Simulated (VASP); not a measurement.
# MoSe2: binding and level alignment on metals, part 2 of 2

How strongly do Hf, Zr and Mg bind MoSe2, and where do they put its Fermi level?

VASP 6.6.1, plane waves and PAW; the level of theory is named at each step.

So far: The starting structure; Relax the free sheet, PBE; Levels of the free sheet, PBE; Relax the metal slab, PBE; Work function of the metal, PBE.

## (6) Relax the contact, PBE

The sheet is set on the slab and relaxes with the two upper layers.

Level: PBE with D3(BJ), no spin polarisation; plane waves and PAW (Mg, Mo_sv, Se).

System, named by how it was started: MoSe2 on Mg. The cell holds 7 atoms: 4 Mg, 1 Mo and 2 Se. Its edges and angles: a = 3.278 Å, b = 3.278 Å, c = 30.746 Å, α = 90.0°, β = 90.0°, γ = 120.0°. It derives from MoSe2. MoSe2 on 4 layers of Mg, the metal strained to the sheet. Vacuum lies along c.

The input, INCAR:

```
SYSTEM = Mg4MoSe2
PREC = Normal
ENCUT = 330
EDIFF = 1E-05
NELM = 120
ISMEAR = 1
SIGMA = 0.1
LREAL = .FALSE.
ALGO = Fast
GGA = PE
IVDW = 12
NBANDS = 24
LASPH = .TRUE.
LORBIT = 11
LWAVE = .FALSE.
LCHARG = .FALSE.
KPAR = 4
IBRION = 2
NSW = 50
ISIF = 2
EDIFFG = -0.03
POTIM = 0.5
MAXMIX = 40
IDIPOL = 3
LDIPOL = .TRUE.
DIPOL = 0.5 0.5 0.497
```

The input, POSCAR:

```
Mg4MoSe2
1.0
    3.2776430400      0.0000000000      0.0000000000
   -1.6388215200      2.8385221370      0.0000000000
    0.0000000000      0.0000000000     30.7463504090
Mg Mo Se
4 1 2
Selective dynamics
Direct
    0.0000000000      0.0000000000      0.2601934830  F F F
    0.3333333330      0.6666666670      0.3435462850  F F F
    0.0000000000      0.0000000000      0.4236496720  T T T
    0.3333333330      0.6666666670      0.5059313480  T T T
    0.3333333330      0.6666666670      0.6483542200  T T T
    0.6666666670      0.3333333330      0.5937466480  T T T
    0.6666666670      0.3333333330      0.7029617920  T T T
```

The input, KPOINTS:

```
Automatic mesh
0
Gamma
9 9 1
0 0 0
```

The projector-augmented-wave data sets are Mg, Mo_sv and Se (PBE family, release 64).

Command:

```sh
$ mpirun -np 4 vasp_std
```

The program printed:

```text
[banner, memory and clock lines left out]
running    4 mpi-ranks, on    1 nodes
[...]
LDA part: xc-table for (Slater+PW92), standard interpolation
 POSCAR, INCAR and KPOINTS ok, starting setup
[...]
entering main loop
       N       E                     dE             d eps       ncg     rms          rms(c)
DAV:   1     0.122800702816E+03    0.12280E+03   -0.12855E+04   768   0.767E+02
DAV:   2    -0.139174411179E+02   -0.13672E+03   -0.12842E+03   776   0.173E+02
DAV:   3    -0.261227170284E+02   -0.12205E+02   -0.11998E+02   768   0.463E+01
DAV:   4    -0.264420319354E+02   -0.31931E+00   -0.31722E+00   728   0.774E+00
[...]
RMM:  23    -0.253345782454E+02   -0.28476E-04   -0.11118E-05   390   0.143E-02    0.433E-03
RMM:  24    -0.253346043762E+02   -0.26131E-04   -0.50739E-06   370   0.907E-03    0.354E-03
RMM:  25    -0.253346093914E+02   -0.50153E-05   -0.12074E-06   223   0.462E-03
   1 F= -.27557974E+02 E0= -.27556097E+02  d E =-.275580E+02
[... from here on, the cycles between the ionic steps are left out ...]
   2 F= -.27566019E+02 E0= -.27564057E+02  d E =-.804449E-02
   4 F= -.27569548E+02 E0= -.27567557E+02  d E =-.352866E-02
   7 F= -.27580169E+02 E0= -.27577941E+02  d E =-.103063E-01
  10 F= -.27595177E+02 E0= -.27592710E+02  d E =-.253144E-01
  13 F= -.27600218E+02 E0= -.27597613E+02  d E =-.356560E-02
  16 F= -.27602912E+02 E0= -.27600112E+02  d E =-.625981E-02
  19 F= -.27608090E+02 E0= -.27605275E+02  d E =-.149627E-02
  22 F= -.27615391E+02 E0= -.27612532E+02  d E =-.183292E-02
  25 F= -.27632436E+02 E0= -.27630214E+02  d E =-.188780E-01
  28 F= -.27638704E+02 E0= -.27636781E+02  d E =-.602023E-02
  31 F= -.27640825E+02 E0= -.27639106E+02  d E =-.103287E-03
  34 F= -.27640944E+02 E0= -.27639202E+02  d E =-.222896E-03
  36 F= -.27641387E+02 E0= -.27639629E+02  d E =-.442255E-03
  37 F= -.27641487E+02 E0= -.27639760E+02  d E =-.100503E-03
 trial-energy change:   -0.000101  1 .order   -0.000084   -0.000200    0.000031
 step:   1.8337(harm=  1.8337)  dis= 0.00293  next Energy=   -27.641473 (dE=-0.862E-04)
 reached required accuracy - stopping structural energy minimisation
```

The job ended after 4.7 min (4 MPI ranks of AMD EPYC 7R43, shared host; peak memory 0.8 GiB; 19 min of CPU time).

From OUTCAR (step 6):

```text
 Edisp (eV)   -2.30421

 Edisp (eV)   -2.30441

  Total      -1.52280    -1.52280    -0.34800     0.00000     0.00000     0.00000
  in kB      -8.52917    -8.52917    -1.94913     0.00000     0.00000     0.00000
  external pressure =       -6.34 kB  Pullay stress =        0.00 kB

 POSITION                                       TOTAL-FORCE (eV/Angst)
 -----------------------------------------------------------------------------------
      0.00000      0.00000      8.00000        -0.000000     -0.000000      0.076986
     -0.00000      1.89235     10.56279         0.000000      0.000000     -0.067467
      0.00000      0.00000     13.01144         0.000000      0.000000     -0.003707
     -0.00000      1.89235     15.42311         0.000000     -0.000000     -0.008593
     -0.00000      1.89235     19.40867        -0.000000     -0.000000      0.000331
      1.63882      0.94617     17.68151        -0.000000      0.000000     -0.009853
      1.63882      0.94617     21.08619        -0.000000      0.000000      0.012302
 -----------------------------------------------------------------------------------
    total drift:                                0.000005     -0.000004     -0.003717

  FREE ENERGIE OF THE ION-ELECTRON SYSTEM (eV)
  ---------------------------------------------------
  free  energy   TOTEN  =       -27.6414871656 eV

  energy  without entropy=      -27.6363054885  energy(sigma->0) =      -27.63975994

[... 2 parts as in an earlier step ...]

[... 2 further parts left out ...]
[key lines of the parts left out:]
E-fermi :   0.6213
```

This run gave:

```
energy(sigma→0) of the program : -27.6398 eV
ionic steps                    : 37
```

## (7) Levels of the contact, PBE

The shift of the core potential in the sheet carries its free levels over.

Level: PBE with D3(BJ), no spin polarisation; plane waves and PAW (Mg, Mo_sv, Se).

The input, INCAR:

```
SYSTEM = Mg4MoSe2
PREC = Normal
ENCUT = 330
EDIFF = 1E-06
NELM = 120
ISMEAR = 1
SIGMA = 0.1
LREAL = .FALSE.
ALGO = Fast
GGA = PE
IVDW = 12
NBANDS = 35
LASPH = .TRUE.
LORBIT = 11
LWAVE = .FALSE.
LCHARG = .TRUE.
KPAR = 4
IDIPOL = 3
LDIPOL = .TRUE.
DIPOL = 0.5 0.5 0.489
LVHAR = .TRUE.
LVACPOTAV = .TRUE.
NEDOS = 1500
```

The input, POSCAR:

```
Mg4MoSe2
1.0
    3.2776430400      0.0000000000      0.0000000000
   -1.6388215200      2.8385221370      0.0000000000
    0.0000000000      0.0000000000     30.7463504090
Mg Mo Se
4 1 2
Selective dynamics
Direct
    0.0000000000      0.0000000000      0.2601934830  F F F
    0.3333333330      0.6666666670      0.3435462850  F F F
    0.0000000000      0.0000000000      0.4231863366  T T T
    0.3333333330      0.6666666670      0.5016241133  T T T
    0.3333333330      0.6666666670      0.6312511627  T T T
    0.6666666670      0.3333333330      0.5750767298  T T T
    0.6666666670      0.3333333330      0.6858112654  T T T
```

The input, KPOINTS:

```
Automatic mesh
0
Gamma
12 12 1
0 0 0
```

Command:

```sh
$ mpirun -np 4 vasp_std
```

The program printed:

```text
[... set-up lines as in an earlier step ...]
 entering main loop
       N       E                     dE             d eps       ncg     rms          rms(c)
DAV:   1     0.107334911319E+03    0.10733E+03   -0.12390E+04  1634   0.527E+02
DAV:   2    -0.164581160545E+02   -0.12379E+03   -0.11475E+03  1755   0.132E+02
DAV:   3    -0.262437720120E+02   -0.97857E+01   -0.96088E+01  1692   0.312E+01
DAV:   4    -0.264398863694E+02   -0.19611E+00   -0.19583E+00  1636   0.470E+00
[...]
RMM:  28    -0.253600773248E+02   -0.23385E-05   -0.93492E-08  1225   0.101E-03    0.859E-04
RMM:  29    -0.253600785218E+02   -0.11970E-05   -0.97354E-09   901   0.556E-04    0.465E-04
RMM:  30    -0.253600791027E+02   -0.58095E-06   -0.45811E-09   870   0.580E-04
 [... a notice as in an earlier step ...]

   1 F= -.27664492E+02 E0= -.27663392E+02  d E =-.330041E-02
```

It took 52 s on 4 MPI ranks; peak memory 0.86 GiB; 3.4 min of CPU time.

Parts of OUTCAR (step 7):

```text
 Edisp (eV)   -2.30441

  Total      -1.40602    -1.40602    -0.52842    -0.00000    -0.00000     0.00000
  in kB      -7.87505    -7.87505    -2.95968    -0.00000    -0.00000     0.00000
  external pressure =       -6.24 kB  Pullay stress =        0.00 kB

 POSITION                                       TOTAL-FORCE (eV/Angst)
 -----------------------------------------------------------------------------------
      0.00000      0.00000      8.00000        -0.000000      0.000000      0.112330
     -0.00000      1.89235     10.56279         0.000000     -0.000000     -0.084109
      0.00000      0.00000     13.01144         0.000000     -0.000000      0.009079
     -0.00000      1.89235     15.42311        -0.000000     -0.000000     -0.058118
     -0.00000      1.89235     19.40867        -0.000000      0.000000      0.011843
      1.63882      0.94617     17.68151        -0.000000      0.000000      0.005668
      1.63882      0.94617     21.08619        -0.000000      0.000000      0.003308
 -----------------------------------------------------------------------------------
    total drift:                                0.000005     -0.000004     -0.002514

  FREE ENERGIE OF THE ION-ELECTRON SYSTEM (eV)
  ---------------------------------------------------
  free  energy   TOTEN  =       -27.6644916705 eV

  energy  without entropy=      -27.6611912654  energy(sigma->0) =      -27.66339154

[... 1 part as in an earlier step ...]

[... 2 further parts left out ...]
[key lines of the parts left out:]
E-fermi :   0.6221
```

Numbers from this step:

- energy(sigma→0) of the program: -27.6634 eV
- work function, upper and lower side: 4.17, 3.57 eV

VASP warns that it found no field-free region by its own threshold; the planar potential, read 60 % of the way from the top atom to the cell's edge, stands at 4.17 eV above the Fermi level.

## (8) Free sheet on the mesh of the contact, PBE

The binding energy needs the sheet at the mesh and smearing of the contact.

Level: PBE with D3(BJ), no spin polarisation; plane waves and PAW (Mo_sv, Se).

System, named by how it was started: 2H-MoSe2 monolayer. The cell holds 3 atoms: 1 Mo and 2 Se. Its edges and angles: a = 3.278 Å, b = 3.278 Å, c = 22.000 Å, α = 90.0°, β = 90.0°, γ = 120.0°. It derives from MoSe2 (2H-MoSe2 monolayer), repeated 1×1×1. Vacuum lies along c.

The input, INCAR:

```
SYSTEM = MoSe2
PREC = Normal
ENCUT = 330
EDIFF = 1E-05
NELM = 120
ISMEAR = 1
SIGMA = 0.1
LREAL = .FALSE.
ALGO = Fast
GGA = PE
IVDW = 12
NBANDS = 19
LASPH = .TRUE.
LMAXMIX = 4
LORBIT = 11
LWAVE = .FALSE.
LCHARG = .FALSE.
KPAR = 4
IDIPOL = 3
LDIPOL = .TRUE.
DIPOL = 0.5 0.5 0.5
```

The input, POSCAR:

```
MoSe2
1.0
    3.2776430401      0.0000000000      0.0000000000
   -1.6388215200      2.8385221373      0.0000000000
    0.0000000000      0.0000000000     22.0000000000
Mo Se
1 2
Direct
    0.3333333333      0.6666666667      0.5000000000
    0.6666666667      0.3333333333      0.4236825665
    0.6666666667      0.3333333333      0.5763174335
```

The input, KPOINTS:

```
Automatic mesh
0
Gamma
9 9 1
0 0 0
```

The projector-augmented-wave data sets are Mo_sv and Se (PBE family, release 64).

Command:

```sh
$ mpirun -np 4 vasp_std
```

The program printed:

```text
[banner, memory and clock lines left out]
running    4 mpi-ranks, on    1 nodes
[...]
LDA part: xc-table for (Slater+PW92), standard interpolation
 POSCAR, INCAR and KPOINTS ok, starting setup
[...]
entering main loop
       N       E                     dE             d eps       ncg     rms          rms(c)
DAV:   1     0.114496393198E+03    0.11450E+03   -0.11330E+04   640   0.749E+02
DAV:   2    -0.126945399474E+02   -0.12719E+03   -0.12455E+03   644   0.193E+02
DAV:   3    -0.208844285677E+02   -0.81899E+01   -0.81418E+01   621   0.445E+01
DAV:   4    -0.209752260344E+02   -0.90797E-01   -0.90623E-01   570   0.483E+00
[...]
RMM:  16    -0.199696126777E+02   -0.49551E-04   -0.44246E-06   348   0.109E-02    0.190E-03
RMM:  17    -0.199696546995E+02   -0.42022E-04   -0.25081E-06   319   0.762E-03    0.110E-03
RMM:  18    -0.199696577865E+02   -0.30870E-05   -0.39652E-07   172   0.392E-03
   1 F= -.21014550E+02 E0= -.21014598E+02  d E =0.144964E-03
```

Run time: 10 s. Hardware: 4 MPI ranks; peak memory 0.58 GiB; 38 s of CPU time.

OUTCAR, selected parts (step 8):

```text
 Edisp (eV)   -1.04489

  Total       0.01714     0.01714    -0.14549     0.00000     0.00000     0.00000
  in kB       0.13415     0.13415    -1.13886     0.00000     0.00000     0.00000
  external pressure =       -0.29 kB  Pullay stress =        0.00 kB

 POSITION                                       TOTAL-FORCE (eV/Angst)
 -----------------------------------------------------------------------------------
     -0.00000      1.89235     11.00000        -0.000000      0.000000      0.000000
      1.63882      0.94617      9.32102         0.000000     -0.000000     -0.002522
      1.63882      0.94617     12.67898         0.000000     -0.000000      0.002522
 -----------------------------------------------------------------------------------
    total drift:                                0.000000     -0.000000     -0.000000

  FREE ENERGIE OF THE ION-ELECTRON SYSTEM (eV)
  ---------------------------------------------------
  free  energy   TOTEN  =       -21.0145499134 eV

  energy  without entropy=      -21.0146948771  energy(sigma->0) =      -21.01459823

[... 1 part as in an earlier step ...]

[... 2 further parts left out ...]
[key lines of the parts left out:]
E-fermi :  -1.8317
```

This run gave:

| Item | Value |
| --- | --- |
| energy(sigma→0) of the program | -21.0146 eV |

## (9) The table

LASPH is off in runs at PBE and on in runs at PBE; a level named twice has it in cells with d or f elements alone.

The other members went through these steps as far as the tables show, with one cutoff, energies on the coarser mesh and levels on the finer; 10 runs are not shown. The session took 2.9 core hours (wall time by ranks) on a shared machine.

The sheet's edges are those of the free sheet, carried over by the core potential of Mo. Gap of the free sheet: 1.57 eV. Metals are cut along their close-packed face. Distance: mean height of the sheet's lower layer over the top metal layer; binding: contact less relaxed slab and free sheet, by cell area. Atoms of the sheet's lower layer that start on top of a surface metal atom: Hf 0 of 1, Zr 0 of 1, Mg 0 of 1.

```
metal  strain against the database cell (%)  distance (Å)  binding energy (meV/Å²)  work function of the metal (eV)  work function with the sheet (eV)  Fermi level above the sheet's valence top or Dirac point (eV)  sheet's conduction bottom or Dirac point above the Fermi level (eV)
   Hf                                  2.31          1.92                  -144.08                             4.26                               4.21                                                           0.96                                                                 0.61
   Zr                                  1.49          1.93                  -153.56                             4.11                               4.23                                                           0.95                                                                 0.62
   Mg                                  2.09          2.26                   -52.41                             3.71                               4.17                                                           1.11                                                                 0.47
```

## (10) Results

```json
{
  "strongest binding": "Zr, -154 meV/Å² at 1.93 Å",
  "weakest binding": "Mg, -52 meV/Å² at 2.26 Å"
}
```

In words: Over these few metals the level falls by 0.29 eV for each eV of work function; 1 would be the Schottky-Mott limit and 0 full pinning. So few points fix the slope poorly. A second line-up, by the vacuum level above the sheet, differs from the one by core potentials by up to 0.10 eV, and meshes were not tested, so closer ranks of barriers, and of binding within a few meV/Å², are ties. The lowest electron barrier is at Mg (0.47 eV). Barriers rest on a semilocal gap, which is too small for a free sheet. Spin-orbit coupling, which splits and raises the valence top of this sheet, is left out. On Hf, Zr and Mg the sheet sits closer than 2.55 Å; there its bands mix with the metal's, and levels carried over from the free sheet are a guide only. LASPH was not set alike in all relaxations (it was off for Mg), an untested inconsistency in the differences. The distances that sort contacts in this text are picked. One registry and four metal layers were run for each, strained as the table shows; another registry can bind at another distance.

[Lines on the potential files, build, host, timing and source positions are cut from VASP's logs without a mark.]

[Logs are printed without paths, hosts, clocks, repeated set-up lines and the standing remarks that a program may print on its own settings, such as how far it seeks lower states.]

[Hosts, paths, dates, database ids (printed as entryN), source tags and the programs' standing remarks are cut or masked in the printed files.]

[In band tables of VASP the shares of atoms and orbitals are scaled to a sum of 1 inside the atoms' spheres.]
